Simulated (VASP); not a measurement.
OSZICAR of a VASP run on PbI2 (1T layered):

File OSZICAR:
```
       N       E                     dE             d eps       ncg     rms          rms(c)
DAV:   1     0.245138533406E+03    0.24514E+03   -0.11709E+04   612   0.135E+03
DAV:   2     0.226212901649E+02   -0.22252E+03   -0.21675E+03   708   0.322E+02
DAV:   3    -0.894794113979E+00   -0.23516E+02   -0.23058E+02   776   0.112E+02
DAV:   4    -0.175156572741E+01   -0.85677E+00   -0.85573E+00   790   0.262E+01
DAV:   5    -0.177020763784E+01   -0.18642E-01   -0.18640E-01   776   0.349E+00    0.291E+00
DAV:   6    -0.147916732973E+01    0.29104E+00   -0.79031E-01   762   0.546E+00    0.192E+00
DAV:   7    -0.147157605549E+01    0.75913E-02   -0.21828E-01   726   0.222E+00    0.103E+00
DAV:   8    -0.147547808645E+01   -0.39020E-02   -0.26001E-02   630   0.149E+00    0.204E-01
DAV:   9    -0.147533740706E+01    0.14068E-03   -0.66142E-03   656   0.545E-01    0.853E-02
DAV:  10    -0.147550184870E+01   -0.16444E-03   -0.67440E-04   650   0.204E-01    0.349E-02
DAV:  11    -0.147554162880E+01   -0.39780E-04   -0.82347E-05   648   0.659E-02    0.136E-02
DAV:  12    -0.147554169406E+01   -0.65262E-07   -0.15885E-05   840   0.221E-02    0.512E-03
DAV:  13    -0.147554171721E+01   -0.23148E-07   -0.11774E-06   636   0.621E-03    0.185E-03
DAV:  14    -0.147554167039E+01    0.46815E-07   -0.26048E-07   538   0.368E-03
   1 F= -.14755417E+01 E0= -.14755417E+01  d E =-.147554E+01
       N       E                     dE             d eps       ncg     rms          rms(c)
DAV:   1    -0.147945424575E+01   -0.39125E-02   -0.19133E-01   616   0.190E+00    0.135E-01
DAV:   2    -0.148017300952E+01   -0.71876E-03   -0.80930E-03   648   0.515E-01    0.505E-02
DAV:   3    -0.148016625340E+01    0.67561E-05   -0.15364E-04   712   0.994E-02    0.412E-02
DAV:   4    -0.148015906001E+01    0.71934E-05   -0.18676E-05   676   0.348E-02    0.178E-02
DAV:   5    -0.148015877130E+01    0.28871E-06   -0.68053E-06   802   0.206E-02    0.354E-03
DAV:   6    -0.148015899023E+01   -0.21893E-06   -0.75573E-07   640   0.599E-03    0.475E-03
DAV:   7    -0.148015899459E+01   -0.43578E-08   -0.29522E-08   316   0.143E-03
   2 F= -.14801590E+01 E0= -.14801590E+01  d E =-.461732E-02
       N       E                     dE             d eps       ncg     rms          rms(c)
DAV:   1    -0.148257191158E+01   -0.24129E-02   -0.17219E+00   616   0.569E+00    0.413E-01
DAV:   2    -0.148900197000E+01   -0.64301E-02   -0.72497E-02   644   0.152E+00    0.148E-01
DAV:   3    -0.148894580497E+01    0.56165E-04   -0.13770E-03   712   0.300E-01    0.120E-01
DAV:   4    -0.148887582099E+01    0.69984E-04   -0.17225E-04   668   0.103E-01    0.520E-02
DAV:   5    -0.148887120900E+01    0.46120E-05   -0.60066E-05   756   0.591E-02    0.114E-02
DAV:   6    -0.148887208837E+01   -0.87937E-06   -0.62157E-06   656   0.175E-02    0.131E-02
DAV:   7    -0.148887221063E+01   -0.12226E-06   -0.37041E-07   610   0.440E-03    0.641E-03
DAV:   8    -0.148887237845E+01   -0.16782E-06   -0.32907E-07   488   0.390E-03    0.246E-03
DAV:   9    -0.148887236927E+01    0.91795E-08   -0.37883E-08   310   0.156E-03
   3 F= -.14888724E+01 E0= -.14888724E+01  d E =-.133307E-01
       N       E                     dE             d eps       ncg     rms          rms(c)
DAV:   1    -0.145746193562E+01    0.31410E-01   -0.68697E+00   616   0.114E+01    0.886E-01
DAV:   2    -0.148344543148E+01   -0.25983E-01   -0.29324E-01   642   0.300E+00    0.292E-01
DAV:   3    -0.148324937499E+01    0.19606E-03   -0.55325E-03   720   0.606E-01    0.234E-01
DAV:   4    -0.148296358563E+01    0.28579E-03   -0.70564E-04   646   0.195E-01    0.102E-01
DAV:   5    -0.148294951886E+01    0.14067E-04   -0.23359E-04   668   0.109E-01    0.234E-02
DAV:   6    -0.148295155543E+01   -0.20366E-05   -0.20848E-05   718   0.322E-02    0.242E-02
DAV:   7    -0.148295239247E+01   -0.83704E-06   -0.16581E-06   672   0.911E-03    0.719E-03
DAV:   8    -0.148295261775E+01   -0.22528E-06   -0.13059E-06   552   0.672E-03    0.350E-03
DAV:   9    -0.148295258530E+01    0.32448E-07   -0.18787E-07   582   0.266E-03
   4 F= -.14829526E+01 E0= -.14829526E+01  d E =-.741091E-02
       N       E                     dE             d eps       ncg     rms          rms(c)
DAV:   1    -0.147748471209E+01    0.54679E-02   -0.32663E+00   616   0.790E+00    0.557E-01
DAV:   2    -0.149072439594E+01   -0.13240E-01   -0.14864E-01   642   0.216E+00    0.216E-01
DAV:   3    -0.149056403889E+01    0.16036E-03   -0.28404E-03   714   0.416E-01    0.181E-01
DAV:   4    -0.149042127523E+01    0.14276E-03   -0.30423E-04   676   0.131E-01    0.826E-02
DAV:   5    -0.149038567764E+01    0.35598E-04   -0.13322E-04   822   0.950E-02    0.134E-02
DAV:   6    -0.149038681120E+01   -0.11336E-05   -0.20190E-05   646   0.294E-02    0.236E-02
DAV:   7    -0.149038695145E+01   -0.14025E-06   -0.73658E-07   734   0.640E-03    0.195E-02
DAV:   8    -0.149038711259E+01   -0.16114E-06   -0.11929E-06   618   0.726E-03    0.564E-03
DAV:   9    -0.149038705428E+01    0.58304E-07   -0.12888E-07   344   0.295E-03
   5 F= -.14903871E+01 E0= -.14903871E+01  d E =-.148454E-01
       N       E                     dE             d eps       ncg     rms          rms(c)
DAV:   1    -0.149406325835E+01   -0.36761E-02   -0.20773E-01   614   0.322E+00    0.301E-01
DAV:   2    -0.149230765974E+01    0.17556E-02   -0.78890E-03   694   0.829E-01    0.170E-01
DAV:   3    -0.149130490418E+01    0.10028E-02   -0.13617E-03   676   0.355E-01    0.772E-02
DAV:   4    -0.149117690664E+01    0.12800E-03   -0.34560E-04   832   0.208E-01    0.156E-02
DAV:   5    -0.149117894648E+01   -0.20398E-05   -0.34229E-05   684   0.486E-02    0.111E-02
DAV:   6    -0.149117969671E+01   -0.75022E-06   -0.16988E-06   638   0.112E-02    0.333E-03
DAV:   7    -0.149117994753E+01   -0.25083E-06   -0.40559E-07   638   0.559E-03    0.108E-03
DAV:   8    -0.149117998055E+01   -0.33018E-07   -0.61864E-08   340   0.199E-03
   6 F= -.14911800E+01 E0= -.14911800E+01  d E =-.792926E-03
       N       E                     dE             d eps       ncg     rms          rms(c)
DAV:   1    -0.151583784084E+01   -0.24658E-01   -0.16922E+00   614   0.917E+00    0.863E-01
DAV:   2    -0.150139174861E+01    0.14446E-01   -0.64781E-02   694   0.226E+00    0.486E-01
DAV:   3    -0.149328163619E+01    0.81101E-02   -0.10917E-02   680   0.758E-01    0.226E-01
DAV:   4    -0.149211765934E+01    0.11640E-02   -0.27720E-03   760   0.492E-01    0.414E-02
DAV:   5    -0.149213505162E+01   -0.17392E-04   -0.29198E-04   678   0.145E-01    0.337E-02
DAV:   6    -0.149214129513E+01   -0.62435E-05   -0.14091E-05   672   0.318E-02    0.109E-02
DAV:   7    -0.149214346923E+01   -0.21741E-05   -0.40274E-06   632   0.190E-02    0.239E-03
DAV:   8    -0.149214359095E+01   -0.12172E-06   -0.67567E-07   656   0.673E-03    0.159E-03
DAV:   9    -0.149214366265E+01   -0.71695E-07   -0.11829E-07   480   0.447E-03
   7 F= -.14921437E+01 E0= -.14921437E+01  d E =-.175661E-02
```

Question: Which electronic solver shows in the log?

Answer: It is blocked Davidson (ALGO = Normal, or the opening steps of other solvers). The INCAR had ALGO = Normal.

Question: Can the final energy be trusted as converged?

Answer: Self-consistency was reached. It stopped with EDIFF = 1E-7, NELM = 100, NSW = 30 and EDIFFG = -0.01 after 7 ionic steps (optB88-vdW, plane waves, VASP's PBE PAW potentials (set 64)).

The compound is PbI2 in the 1T layered structure. This cell is one point of a volume scan, at 1.06 of the reference volume. Symmetry was kept, so distortions that lower it aren't found.
